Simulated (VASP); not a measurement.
Output of a VASP run:

### OUTCAR
```
 ion  position               nearest neighbor table
   1  0.000  0.000  0.689-   7 2.58   8 2.58   8 2.58
   2  0.500  0.500  0.613-   8 2.58  10 2.58   7 2.58   7 2.58
   3  0.000  0.000  0.538-   7 2.58  10 2.58  10 2.58   9 2.58
   4  0.500  0.500  0.462-  12 2.58   9 2.58   9 2.58  10 2.58
   5  0.000  0.000  0.387-  11 2.58   9 2.58  12 2.58  12 2.58
   6  0.500  0.500  0.311-  12 2.58  11 2.58  11 2.58
   7  0.250  0.000  0.613-   1 2.58   3 2.58   2 2.58   2 2.58
   8  0.750  0.500  0.689-   2 2.58   1 2.58   1 2.58
   9  0.250  0.000  0.462-   5 2.58   4 2.58   4 2.58   3 2.58
  10  0.750  0.500  0.538-   2 2.58   3 2.58   3 2.58   4 2.58
  11  0.250  0.000  0.311-   5 2.58   6 2.58   6 2.58
  12  0.750  0.500  0.387-   6 2.58   4 2.58   5 2.58   5 2.58
  LATTYP: Found a simple orthorhombic cell.
 ALAT       =     4.2130572751
 B/A-ratio  =     1.4142134961
 C/A-ratio  =     6.6138332245
 Subroutine PRICEL returns:
 Original cell was already a primitive cell.
 Subroutine GETGRP returns: Found  4 space group operations
The static configuration has the point symmetry C_1h.
 The point group associated with its full space group is C_2v.
The dynamic configuration has the point symmetry C_1h.
 Subroutine INISYM returns: Found  4 space group operations
 Subroutine IBZKPT returns following result:
 Found      9 irreducible k-points:

 Following reciprocal coordinates:
            Coordinates               Weight
  0.000000  0.000000  0.000000      1.000000
  0.250000  0.000000  0.000000      2.000000
  0.500000  0.000000  0.000000      1.000000
  0.000000  0.200000  0.000000      2.000000
  0.250000  0.200000  0.000000      4.000000
  0.500000  0.200000  0.000000      2.000000
  0.000000  0.400000  0.000000      2.000000
  0.250000  0.400000  0.000000      4.000000
  0.500000  0.400000  0.000000      2.000000
   k-points           NKPTS =      9   k-points in BZ     NKDIM =      9   number of bands    NBANDS=     64
   number of dos      NEDOS =    301   number of ions     NIONS =     12
   total plane-waves  NPLWV = 100800
   dimension x,y,z NGX =    30 NGY =   24 NGZ =  140
   dimension x,y,z NGXF=    60 NGYF=   48 NGZF=  280
   ions per type =               6   6
   PREC   = normal    normal or accurate (medium, high low for compatibility)
   ISTART =      0    job   : 0-new  1-cont  2-samecut
   ICHARG =      2    charge: 1-file 2-atom 10-const
   ISPIN  =      1    spin polarized calculation?
   LNONCOLLINEAR =      F non collinear calculations
   LSORBIT =      F    spin-orbit coupling
   INIWAV =      1    electr: 0-lowe 1-rand  2-diag
   ENCUT  =  400.0 eV  29.40 Ry    5.42 a.u.   9.72  6.87 45.44*2*pi/ulx,y,z
   NELM   =    100;   NELMIN=  4; NELMDL= -5     # of ELM steps
   EDIFF  = 0.1E-04   stopping-criterion for ELM
   LREAL  =      F    real-space projection
   NLSPLINE    = F    spline interpolate recip. space projectors
   LMAXMIX     =    4 max onsite mixed and CHGCAR
   VOSKOWN=      0    Vosko Wilk Nusair interpolation
   EDIFFG = -.3E-01   stopping-criterion for IOM
   NSW    =     50    number of steps for IOM
   NBLOCK =      1;   KBLOCK =     50    inner block; outer block
   IBRION =      2    ionic relax: 0-MD 1-quasi-New 2-CG
   NFREE  =      1    steps in history (QN), initial steepest desc. (CG)
   ISIF   =      2    stress and relaxation
   ISYM   =      2    0-nonsym 1-usesym 2-fastsym
   TEIN   =    0.0    initial temperature
   TEBEG  =    0.0;   TEEND  =   0.0 temperature during run
   SMASS  =  -3.00    Nose mass-parameter (am)
   PSTRESS=    0.0 pullay stress
   NELECT =     108.0000    total number of electrons
   EFERMI =   0.00;   METHOD = LEGACY
   ISMEAR =     0;   SIGMA  =   0.05  broadening in eV -4-tet -1-fermi 0-gaus
   IALGO  =     38    algorithm
   LDIAG  =      T    sub-space diagonalisation (order eigenvalues)
   IMIX   =      4    mixing-type and parameters
     AMIX     =   0.40;   BMIX     =  1.00
     AMIX_MAG =   1.60;   BMIX_MAG =  1.00
     AMIN     =   0.10
   GGA     = PE    functional components
   VOSKOWN =     0    Vosko Wilk Nusair interpolation
...
```

OSZICAR:
```
...
DAV:   3    -0.485910816105E+02    0.42533E-03   -0.45916E-03  1656   0.890E-01    0.308E-01
DAV:   4    -0.485910103084E+02    0.71302E-04   -0.10066E-03  1552   0.241E-01    0.224E-01
DAV:   5    -0.485910215791E+02   -0.11271E-04   -0.81634E-05  1344   0.603E-02    0.157E-01
DAV:   6    -0.485910034396E+02    0.18139E-04   -0.19781E-04  1472   0.234E-01    0.158E-02
DAV:   7    -0.485910137588E+02   -0.10319E-04   -0.90252E-05  1168   0.729E-02    0.193E-02
DAV:   8    -0.485910143565E+02   -0.59761E-06   -0.27486E-06   720   0.139E-02
  11 F= -.48591014E+02 E0= -.48591014E+02  d E =-.118562E-01
       N       E                     dE             d eps       ncg     rms          rms(c)
DAV:   1    -0.485819886176E+02    0.90251E-02   -0.45072E+00  1376   0.717E+00    0.624E-01
DAV:   2    -0.485941970214E+02   -0.12208E-01   -0.13054E-01  1776   0.219E+00    0.216E-01
DAV:   3    -0.485940891483E+02    0.10787E-03   -0.18948E-03  1688   0.554E-01    0.176E-01
DAV:   4    -0.485940789877E+02    0.10161E-04   -0.38807E-04  1576   0.141E-01    0.129E-01
DAV:   5    -0.485940866110E+02   -0.76233E-05   -0.21487E-05   896   0.374E-02
  12 F= -.48594087E+02 E0= -.48594087E+02  d E =-.149285E-01
       N       E                     dE             d eps       ncg     rms          rms(c)
DAV:   1    -0.485935219862E+02    0.55700E-03   -0.38156E-01  1384   0.208E+00    0.161E-01
DAV:   2    -0.485943221149E+02   -0.80013E-03   -0.81782E-03  1768   0.525E-01    0.400E-02
DAV:   3    -0.485943341419E+02   -0.12027E-04   -0.17183E-04  1512   0.115E-01    0.399E-02
DAV:   4    -0.485943355554E+02   -0.14136E-05   -0.82759E-06   776   0.222E-02
  13 F= -.48594336E+02 E0= -.48594336E+02  d E =-.151774E-01
       N       E                     dE             d eps       ncg     rms          rms(c)
DAV:   1    -0.485854741396E+02    0.88600E-02   -0.32086E+00  1152   0.609E+00    0.632E-01
DAV:   2    -0.485979895714E+02   -0.12515E-01   -0.13465E-01  1680   0.206E+00    0.182E-01
DAV:   3    -0.485978225241E+02    0.16705E-03   -0.31713E-03  1688   0.545E-01    0.162E-01
DAV:   4    -0.485977626518E+02    0.59872E-04   -0.46893E-04  1656   0.118E-01    0.107E-01
DAV:   5    -0.485977508035E+02    0.11848E-04   -0.67772E-05  1112   0.467E-02    0.448E-02
DAV:   6    -0.485977546923E+02   -0.38888E-05   -0.46408E-05  1144   0.569E-02
  14 F= -.48597755E+02 E0= -.48597755E+02  d E =-.341914E-02
       N       E                     dE             d eps       ncg     rms          rms(c)
DAV:   1    -0.485976421293E+02    0.10867E-03   -0.46147E-02  1168   0.727E-01    0.650E-02
DAV:   2    -0.485978117780E+02   -0.16965E-03   -0.17674E-03  1680   0.221E-01    0.235E-02
DAV:   3    -0.485978107035E+02    0.10745E-05   -0.34352E-05  1040   0.303E-02    0.208E-02
DAV:   4    -0.485978104014E+02    0.30212E-06   -0.75983E-06   760   0.127E-02
  15 F= -.48597810E+02 E0= -.48597810E+02  d E =-.347485E-02
       N       E                     dE             d eps       ncg     rms          rms(c)
DAV:   1    -0.485955900130E+02    0.22207E-02   -0.13453E+00  1296   0.384E+00    0.333E-01
DAV:   2    -0.485991024340E+02   -0.35124E-02   -0.36904E-02  1680   0.107E+00    0.998E-02
DAV:   3    -0.485991234486E+02   -0.21015E-04   -0.93807E-04  1752   0.281E-01    0.920E-02
DAV:   4    -0.485991155394E+02    0.79093E-05   -0.60879E-05  1288   0.485E-02
  16 F= -.48599116E+02 E0= -.48599116E+02  d E =-.130514E-02
```

**OUTCAR**
```
------------------------ aborting loop because EDIFF is reached ----------------------------------------
  FORCE on cell =-STRESS in cart. coord.  units (eV):
  Direction    XX          YY          ZZ          XY          YZ          ZX
  --------------------------------------------------------------------------------------
  Total       -0.9082819     -1.6572055     -0.5070570      0.0000000      0.0000000      0.0000000
  in kB       -2.0805154     -3.7960038     -1.1614676      0.0000000      0.0000000      0.0000000
  external PRESSURE =      -2.3459956 kB  Pullay stress =       0.0000000 kB
  volume of cell :      699.46
      direct lattice vectors                 reciprocal lattice vectors
     5.958162458  0.000000000  0.000000000     0.167836981  0.000000000  0.000000000
     0.000000000  4.213057275  0.000000000     0.000000000  0.237357324  0.000000000
     0.000000000  0.000000000 27.864458183     0.000000000  0.000000000  0.035888012
 POSITION                                       TOTAL-FORCE (eV/Angst)
 -----------------------------------------------------------------------------------
      5.64612      0.00000     18.76698        -0.002415      0.000000     -0.022004
      3.08356      2.10653     17.21047         0.001425      0.000000     -0.005831
      0.09207      0.00000     14.93547         0.016768      0.000000     -0.004329
      3.07115      2.10653     12.92899         0.016768      0.000000      0.004329
      0.10448      0.00000     10.65399         0.001425      0.000000      0.005831
      2.66704      2.10653      9.09747        -0.002415      0.000000      0.022004
      1.59082      0.00000     17.07137         0.016153      0.000000     -0.015146
      4.40235      2.10653     19.44542        -0.015121      0.000000     -0.009850
      1.57002      0.00000     12.82695        -0.016811      0.000000      0.006302
      4.54911      2.10653     15.03751        -0.016811      0.000000     -0.006302
      1.42327      0.00000      8.41903        -0.015121      0.000000      0.009850
      4.56990      2.10653     10.79309         0.016153      0.000000      0.015146
 -----------------------------------------------------------------------------------
    total drift:                               -0.010102      0.000000     -0.000050
  FREE ENERGIE OF THE ION-ELECTRON SYSTEM (eV)
  ---------------------------------------------------
  free  energy   TOTEN  =       -48.5991155394 eV

  energy  without entropy=      -48.5991155394  energy(sigma->0) =      -48.59911554

 reached required accuracy - stopping structural energy minimisation
```
(Selected blocks of OUTCAR.)

File POSCAR:
```
InP(110) slab
1
    5.9581624584     0.0000000000     0.0000000000
    0.0000000000     4.2130572751    -0.0000000000
   -0.0000000000    -0.0000000000    27.8644581827
In P
6 6
Direct
  0.0000000000   0.0000000000   0.6889980000
  0.5000000000   0.5000000000   0.6133990000
  0.0000000000   0.0000000000   0.5378000000
  0.5000000000   0.5000000000   0.4622000000
  1.0000000000   0.0000000000   0.3866010000
  0.5000000000   0.5000000000   0.3110020000
  0.2500000000   0.0000000000   0.6133990000
  0.7500000000   0.5000000000   0.6889980000
  0.2500000000   0.0000000000   0.4622000000
  0.7500000000   0.5000000000   0.5378000000
  0.2500000000   0.0000000000   0.3110020000
  0.7500000000   0.5000000000   0.3866010000
```

Q: Reconstruct the remaining input files.

A: Several could match; the one computed here: the input of the run itself, PBE GGA, plane waves, VASP's PBE PAW potentials (set 64).

INCAR:
```
ALGO  =  Normal
DIPOL  =  0.5 0.5 0.5
EDIFF  =  1E-5
EDIFFG  =  -0.03
ENCUT  =  400
GGA  =  PE
IBRION  =  2
IDIPOL  =  3
ISIF  =  2
ISMEAR  =  0
LASPH  =  .TRUE.
LCHARG  =  .FALSE.
LDIPOL  =  .TRUE.
LMAXMIX  =  4
LREAL  =  .FALSE.
LWAVE  =  .TRUE.
NELM  =  100
NELMIN  =  4
NSW  =  50
PREC  =  Normal
SIGMA  =  0.05
SYSTEM  =  InP(110) slab
```

**KPOINTS**
```
Automatic mesh
0
Gamma
4 5 1
0 0 0
```

POTCAR, in this order: In_d P (PBE.64 set). Program: vasp_std.

The cell is a thin slab with vacuum, built from InP (zinc blende): (110) face.
